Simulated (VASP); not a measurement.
# NaTeO3 (Pm-3m) in VASP: a series of runs

Runs on NaTeO3. Level: r2SCAN. Tasks: relaxation of cell and atoms.

Everything below comes from runs of VASP 6.6.1. Logs are shortened: lines on timing, memory, paths and dates and some standing lists are left out, and cuts for length are marked.

## Step 1: The cell of the first run

It takes space group Pm-3m (No. 221, cubic). Conventional cell: a = 4.026 Å, b = 4.026 Å, c = 4.026 Å, α = 90.00°, β = 90.00°, γ = 90.00°. Within 3.8 Å of Na (site symmetry m-3m) lie 12 O at 2.85 Å and 8 Te at 3.49 Å. Te (site symmetry m-3m) has 6 O at 2.01 Å within 2.7 Å. Within 2.7 Å of O (site symmetry 4/mmm) lie 2 Te at 2.01 Å.

## Step 2: Relaxation of cell and atoms, r2SCAN

File POSCAR:

```
NaTeO3
1.0
    4.0262671116      0.0000000000      0.0000000000
    0.0000000000      4.0262671116      0.0000000000
    0.0000000000      0.0000000000      4.0262671116
Na Te O
1 1 3
Direct
    0.0000000000      0.0000000000      0.0000000000
    0.5000000000      0.5000000000      0.5000000000
    0.5000000000      0.5000000000      0.0000000000
    0.0000000000      0.5000000000      0.5000000000
    0.5000000000      0.0000000000      0.5000000000
```

File INCAR.step1:

```
PREC = Accurate ; ENCUT = 600
ISMEAR = -1 ; SIGMA = 0.05
LREAL = False ; LASPH = True
NELM = 60 ; GGA = PE
ALGO = Normal ; EDIFF = 1E-4
LWAVE = True ; LCHARG = False
```

File INCAR.step2:

```
PREC = Accurate ; ENCUT = 600
EDIFF = 1E-6 ; ISMEAR = -1
SIGMA = 0.05 ; LREAL = False
LASPH = True ; NELM = 60
ALGO = Normal ; ISIF = 3
LWAVE = False ; LCHARG = False
METAGGA = R2SCAN ; LMIXTAU = True
IBRION = 2 ; NSW = 60
EDIFFG = -0.01 ; ISTART = 1
```

File KPOINTS:

```
Automatic mesh
0
Gamma
  6 6 6
```

Potentials or basis: VASP PAW PBE potentials, release 64 (Na_pv, Te, O).

Command:

```console
cat potpaw_PBE.64/Na_pv/POTCAR potpaw_PBE.64/Te/POTCAR potpaw_PBE.64/O/POTCAR > POTCAR
cp INCAR.step1 INCAR
mpirun -np 1 vasp_std > vasp.out
cp INCAR.step2 INCAR
mpirun -np 1 vasp_std > vasp.out
```

OUTCAR:

```text
PREC = Accurate
   ENCUT = 600
   EDIFF = 1E-6
   ISMEAR = -1
   LREAL = False
   LASPH = True
   NELM = 60
   ISIF = 3
   METAGGA = R2SCAN
   IBRION = 2
   NSW = 60
   EDIFFG = -0.01
   ISTART = 1

 ion  position               nearest neighbor table
   1  0.000  0.000  0.000-
   2  0.500  0.500  0.500-   3 2.01   4 2.01   5 2.01   3 2.01   5 2.01   4 2.01
   3  0.500  0.500  0.000-   2 2.01   2 2.01
   4  0.000  0.500  0.500-   2 2.01   2 2.01
   5  0.500  0.000  0.500-   2 2.01   2 2.01

  LATTYP: Found a simple cubic cell.
 ALAT       =     4.0262671116

  Lattice vectors:

 A1 = (   4.0262671116,   0.0000000000,   0.0000000000)
 A2 = (   0.0000000000,   4.0262671116,   0.0000000000)
 A3 = (   0.0000000000,   0.0000000000,   4.0262671116)

Analysis of symmetry for initial positions (statically):
=====================================================================
 Subroutine PRICEL returns:
 Original cell was already a primitive cell.

 Routine SETGRP: Setting up the symmetry group for a
 simple cubic supercell.

 Subroutine GETGRP returns: Found 48 space group operations
 (whereof 48 operations were pure point group operations)
 out of a pool of 48 trial point group operations.

The static configuration has the point symmetry O_h .

Analysis of symmetry for dynamics (positions and initial velocities):
=====================================================================
 Subroutine PRICEL returns:
 Original cell was already a primitive cell.

 Routine SETGRP: Setting up the symmetry group for a
 simple cubic supercell.

 Subroutine GETGRP returns: Found 48 space group operations
 (whereof 48 operations were pure point group operations)
 out of a pool of 48 trial point group operations.

The dynamic configuration has the point symmetry O_h .

 Subroutine INISYM returns: Found 48 space group operations
 (whereof 48 operations are pure point group operations),
 and found     1 'primitive' translations

----------------------------------------------------------------------------------------

                                     Primitive cell

  volume of cell :      65.2691

  direct lattice vectors                    reciprocal lattice vectors
     4.026267112  0.000000000  0.000000000     0.248369016  0.000000000  0.000000000
     0.000000000  4.026267112  0.000000000     0.000000000  0.248369016  0.000000000
     0.000000000  0.000000000  4.026267112     0.000000000  0.000000000  0.248369016

  length of vectors
     4.026267112  4.026267112  4.026267112     0.248369016  0.248369016  0.248369016

  position of ions in fractional coordinates (direct lattice)
     0.000000000  0.000000000  0.000000000
     0.500000000  0.500000000  0.500000000
     0.500000000  0.500000000  0.000000000
     0.000000000  0.500000000  0.500000000
     0.500000000  0.000000000  0.500000000

  ion indices of the primitive-cell ions
   primitive index   ion index
                 1           1
                 2           2
                 3           3
                 4           4
                 5           5

----------------------------------------------------------------------------------------

 KPOINTS: Automatic mesh

Automatic generation of k-mesh.
 Grid dimensions read from file:
 generate k-points for:    6    6    6

 Generating k-lattice:

  Cartesian coordinates                     Fractional coordinates (reciprocal lattice)
     0.041394836  0.000000000  0.000000000     0.166666667  0.000000000  0.000000000
     0.000000000  0.041394836  0.000000000     0.000000000  0.166666667  0.000000000
     0.000000000  0.000000000  0.041394836     0.000000000  0.000000000  0.166666667

  Length of vectors
     0.041394836  0.041394836  0.041394836

  Shift w.r.t. Gamma in fractional coordinates (k-lattice)
     0.000000000  0.000000000  0.000000000

 Subroutine IBZKPT returns following result:
 ===========================================

 Found     20 irreducible k-points:

 Following reciprocal coordinates:
            Coordinates               Weight
  0.000000  0.000000  0.000000      1.000000
  0.166667  0.000000  0.000000      6.000000
  0.333333  0.000000  0.000000      6.000000
  0.500000  0.000000  0.000000      3.000000
  0.166667  0.166667  0.000000     12.000000
  0.333333  0.166667  0.000000     24.000000
[... 12 lines left out ...]
  0.500000  0.500000  0.333333      6.000000
  0.500000  0.500000  0.500000      1.000000
   k-points           NKPTS =     20   k-points in BZ     NKDIM =     20   number of bands    NBANDS=     19
   number of dos      NEDOS =    301   number of ions     NIONS =      5
   total plane-waves  NPLWV =  32768
   dimension x,y,z NGX =    32 NGY =   32 NGZ =   32
   dimension x,y,z NGXF=    64 NGYF=   64 NGZF=   64
   ions per type =               1   1   3
   NGX,Y,Z   is equivalent  to a cutoff of  13.21, 13.21, 13.21 a.u.
   NGXF,Y,Z  is equivalent  to a cutoff of  26.43, 26.43, 26.43 a.u.
 SYSTEM =  unknown system
   PREC   = accura    normal or accurate (medium, high low for compatibility)
   ISTART =      1    job   : 0-new  1-cont  2-samecut
   ICHARG =      0    charge: 1-file 2-atom 10-const
   ISPIN  =      1    spin polarized calculation?
   LNONCOLLINEAR =      F non collinear calculations
   LSORBIT =      F    spin-orbit coupling
   LASPH  =      T    aspherical Exc in radial PAW
   ENCUT  =  600.0 eV  44.10 Ry    6.64 a.u.   8.04  8.04  8.04*2*pi/ulx,y,z
   NELM   =     60;   NELMIN=  2; NELMDL=  0     # of ELM steps
   EDIFF  = 0.1E-05   stopping-criterion for ELM
   LREAL  =      F    real-space projection
   EDIFFG = -.1E-01   stopping-criterion for IOM
   NSW    =     60    number of steps for IOM
   IBRION =      2    ionic relax: 0-MD 1-quasi-New 2-CG
   NFREE  =      1    steps in history (QN), initial steepest desc. (CG)
   ISIF   =      3    stress and relaxation
   ISYM   =      2    0-nonsym 1-usesym 2-fastsym
   POTIM  = 0.5000    time-step for ionic-motion
   TEBEG  =    0.0;   TEEND  =   0.0 temperature during run
   PSTRESS=    0.0 pullay stress
   NELECT =      31.0000    total number of electrons
   NUPDOWN=      -1.0000    fix difference up-down
   EMIN   =  10.00;   EMAX   =-10.00  energy-range for DOS
   EFERMI =   0.00;   METHOD = LEGACY
   ISMEAR =    -1;   SIGMA  =   0.05  broadening in eV -4-tet -1-fermi 0-gaus
   EFERMI_NEDOS =   21; number of points for ismear=-14 and -15
   IALGO  =     38    algorithm
   IMIX   =      4    mixing-type and parameters
     AMIX     =   0.40;   BMIX     =  1.00
     AMIX_MAG =   1.60;   BMIX_MAG =  1.00
  volume/ion in A,a.u.               =      13.05        88.09
  Fermi-wavevector in a.u.,A,eV,Ry     =   1.277300  2.413746 22.197831  1.631495
  Thomas-Fermi vector in A             =   2.409907
   LORBIT       =      0    0 simple, 1 ext, 2 COOP (PROOUT), +10 PAW based schemes
   METAGGA = R2SCAN    functional components
   LHFCALC =     F    Hartree Fock is set to
   AEXX    =    0.0000 exact exchange contribution
   IVDW    =     0    specifies the selected vdW correction
   LEPSILON=     F    determine dielectric tensor
   LRPA    =     F    only Hartree local field effects (RPA)
 conjugate gradient relaxation of ions
 non-spin polarized calculation
  energy-cutoff  :      600.00
  volume of cell :       65.27
 maximum number of plane-waves:      2212
   NGX = 17   NGY = 17   NGZ = 17

--------------------------------------- Ionic step        1  -------------------------------------------

 number of electron      30.9999991 magnetization

 Free energy of the ion-electron system (eV)
  ---------------------------------------------------
  ext. energy  EPLUGINS =         0.00000000
  ---------------------------------------------------
  free energy    TOTEN  =       -53.33917198 eV

  energy without entropy =      -53.32782919  energy(sigma->0) =      -53.33350059

------------------------ aborting loop because EDIFF is reached ----------------------------------------

  FORCE on cell =-STRESS in cart. coord.  units (eV):
  Direction    XX          YY          ZZ          XY          YZ          ZX
  --------------------------------------------------------------------------------------
  -------------------------------------------------------------------------------------
  Total       -0.4454801     -0.4454801     -0.4454801      0.0000000      0.0000000      0.0000000
  in kB      -10.9353110    -10.9353110    -10.9353110      0.0000000      0.0000000      0.0000000
  external PRESSURE =     -10.9353110 kB  Pullay stress =       0.0000000 kB

 VOLUME and BASIS-vectors are now :
 -----------------------------------------------------------------------------
  energy-cutoff  :      600.00
  volume of cell :       65.27
      direct lattice vectors                 reciprocal lattice vectors
     4.026267112  0.000000000  0.000000000     0.248369016  0.000000000  0.000000000
     0.000000000  4.026267112  0.000000000     0.000000000  0.248369016  0.000000000
     0.000000000  0.000000000  4.026267112     0.000000000  0.000000000  0.248369016
[... 40 lines left out ...]
 POSITION                                       TOTAL-FORCE (eV/Angst)
 -----------------------------------------------------------------------------------
      0.00000      0.00000      0.00000         0.000000     -0.000000      0.000000
      2.00448      2.00448      2.00448        -0.000000     -0.000000      0.000000
      2.00448      2.00448      0.00000         0.000000     -0.000000      0.000000
      0.00000      2.00448      2.00448        -0.000000      0.000000      0.000000
      2.00448      0.00000      2.00448         0.000000      0.000000      0.000000
 -----------------------------------------------------------------------------------
    total drift:                                0.000000     -0.000000     -0.000000

  FREE ENERGIE OF THE ION-ELECTRON SYSTEM (eV)
  ---------------------------------------------------
  free  energy   TOTEN  =       -53.3395516072 eV

  energy  without entropy=      -53.3282575425  energy(sigma->0) =      -53.33390457

--------------------------------------- Ionic step        3  -------------------------------------------

 number of electron      30.9999988 magnetization

 Free energy of the ion-electron system (eV)
  ---------------------------------------------------
  ext. energy  EPLUGINS =         0.00000000
  ---------------------------------------------------
  free energy    TOTEN  =       -53.34066400 eV

  energy without entropy =      -53.32934750  energy(sigma->0) =      -53.33500575

 E-fermi :   5.5190     XC(G=0): -10.6404

 val. band max:        5.5000026093   @ k =   0.3333   0.3333   0.1667
 cond. band min:       5.7043011773   @ k =   0.5000   0.1667   0.0000
 fundamental gap:      0.2042985680
 Fermi energy:         5.5190071271

 k-point     1 :       0.0000    0.0000    0.0000
  band No.  band energies     occupation
      1     -19.2258      2.00000
      2     -19.2258      2.00000
      3     -19.2258      2.00000
      4     -17.1493      2.00000
      5     -13.9380      2.00000
      6     -13.9380      2.00000
[... 11 lines left out ...]
     18      14.9947      0.00000
     19      14.9948      0.00000
[... 438 lines left out ...]
 POSITION                                       TOTAL-FORCE (eV/Angst)
 -----------------------------------------------------------------------------------
      0.00000      0.00000      0.00000         0.000000     -0.000000      0.000000
      2.00851      2.00851      2.00851        -0.000000     -0.000000      0.000000
      2.00851      2.00851      0.00000         0.000000     -0.000000      0.000000
      0.00000      2.00851      2.00851        -0.000000      0.000000      0.000000
      2.00851      0.00000      2.00851         0.000000      0.000000      0.000000
 -----------------------------------------------------------------------------------
    total drift:                                0.000000     -0.000000     -0.000000

  FREE ENERGIE OF THE ION-ELECTRON SYSTEM (eV)
  ---------------------------------------------------
  free  energy   TOTEN  =       -53.3406639969 eV

  energy  without entropy=      -53.3293474982  energy(sigma->0) =      -53.33500575

 reached required accuracy - stopping structural energy minimisation
```

Wall time 87 s (1 thread of Intel Xeon 6975P-C (Granite Rapids), shared host); peak memory 0.21 GiB.

What came out:

```yaml
Free_energy: -53.3407 eV
Relaxed_volume: 12.96 Å³/atom
Relaxed_cell: a = 4.017 Å, b = 4.017 Å, c = 4.017 Å, α = 90.00°, β = 90.00°, γ = 90.00°
Space_group_after_relaxing_to_0.1_Å: Pm-3m (No. 221)
Energy_gained_by_relaxing: 0.3 meV/atom
Ionic_steps: 3
Pressure_after_relaxing: 0.0 GPa
Band_gap_on_the_k_mesh: zero (an odd number of electrons rules out a gap without spin polarisation)
```

The path:
| step | energy change (eV) | largest force (eV/Å) | pressure (GPa) | volume (Å³) |
| --- | --- | --- | --- | --- |
| 1 | 0.0000 | 0.0000 | -1.09 | 65.27 |
| 2 | -0.0004 | 0.0000 | 0.95 | 64.43 |
| 3 | -0.0015 | 0.0000 | 0.00 | 64.82 |

Final structure:
```yaml
crystal:
  lattice:
    - [4.01702, 0.00000, 0.00000]
    - [0.00000, 4.01702, 0.00000]
    - [0.00000, 0.00000, 4.01702]
  atoms:
    - { symbol: Na, position: [0.00000, 0.00000, 0.00000] }
    - { symbol: Te, position: [0.50000, 0.50000, 0.50000] }
    - { symbol: O, position: [0.50000, 0.50000, 0.00000] }
    - { symbol: O, position: [0.00000, 0.50000, 0.50000] }
    - { symbol: O, position: [0.50000, 0.00000, 0.50000] }
```

Caveat: the PAW data sets were made with another functional, which shifts forces and pressure a little; spin-orbit coupling is left out, which moves the levels of the heavy elements; an odd number of electrons without spin polarisation forces a metal; a magnetic or distorted state may lie lower.

## Step 3: Relaxation of cell and atoms, r2SCAN

This run uses another cell than the first one, of 13.48 Å³/atom.

Changes to POSCAR since step 2:

```diff
@@ -2,5 +2,5 @@
 1.0
-    4.0262671116      0.0000000000      0.0000000000
-    0.0000000000      4.0262671116      0.0000000000
-    0.0000000000      0.0000000000      4.0262671116
+    4.0700000000      0.0000000000      0.0000000000
+    0.0000000000      4.0700000000      0.0000000000
+    0.0000000000      0.0000000000      4.0700000000
 Na Te O
```

INCAR.step1 is that of step 2.

Changes to INCAR.step2 since step 2:

```diff
@@ -1,3 +1,3 @@
 PREC = Accurate ; ENCUT = 600
-EDIFF = 1E-6 ; ISMEAR = -1
+EDIFF = 1E-7 ; ISMEAR = -1
 SIGMA = 0.05 ; LREAL = False
```

KPOINTS is that of step 2.

Potentials or basis: VASP PAW PBE potentials, release 64 (Na_pv, Te, O).

Command:

```console
cat potpaw_PBE.64/Na_pv/POTCAR potpaw_PBE.64/Te/POTCAR potpaw_PBE.64/O/POTCAR > POTCAR
cp INCAR.step1 INCAR
mpirun -np 1 vasp_std > vasp.out
cp INCAR.step2 INCAR
mpirun -np 1 vasp_std > vasp.out
```

Wall time 2.9 min (1 thread of Intel Xeon 6975P-C (Granite Rapids), shared host); peak memory 0.25 GiB.

It converged, with:

```yaml
Free_energy: -53.3455 eV
Relaxed_volume: 12.96 Å³/atom
Relaxed_cell: a = 4.017 Å, b = 4.017 Å, c = 4.017 Å, α = 90.00°, β = 90.00°, γ = 90.00°
Space_group_after_relaxing_to_0.1_Å: Pm-3m (No. 221)
Energy_gained_by_relaxing: 9.4 meV/atom
Ionic_steps: 3
Pressure_after_relaxing: 0.0 GPa
Band_gap_on_the_k_mesh: zero (an odd number of electrons rules out a gap without spin polarisation)
```

The path:
```csv
step,energy change (eV),largest force (eV/Å),pressure (GPa),volume (Å³)
1,0.0000,0.0000,-5.58,67.42
2,-0.0194,0.0000,4.90,62.94
3,-0.0472,0.0000,0.01,64.82
```

Final structure:
```
CELL_PARAMETERS angstrom
4.01699 0.00000 0.00000
0.00000 4.01699 0.00000
0.00000 0.00000 4.01699
ATOMIC_POSITIONS crystal
Na 0.00000 0.00000 0.00000
Te 0.50000 0.50000 0.50000
O 0.50000 0.50000 0.00000
O 0.00000 0.50000 0.50000
O 0.50000 0.00000 0.50000
```

Levels at points of the mesh, in eV from the Fermi level:
```csv
k point,band 13,band 14,band 15,band 16,band 17,band 18
"(0.00, 0.00, 0.00)",-3.47,-3.29,-3.29,-3.29,3.64,9.48
"(0.50, 0.00, 0.00)",-3.61,-3.38,-3.38,-0.09,5.19,6.63
"(0.50, 0.50, 0.00)",-3.82,-3.82,-2.21,2.48,3.88,3.88
"(0.50, 0.50, 0.50)",-2.19,-2.19,-2.19,2.46,2.46,2.46
```

Caveat: the PAW data sets were made with another functional, which shifts forces and pressure a little; spin-orbit coupling is left out, which moves the levels of the heavy elements; an odd number of electrons without spin polarisation forces a metal; a magnetic or distorted state may lie lower.
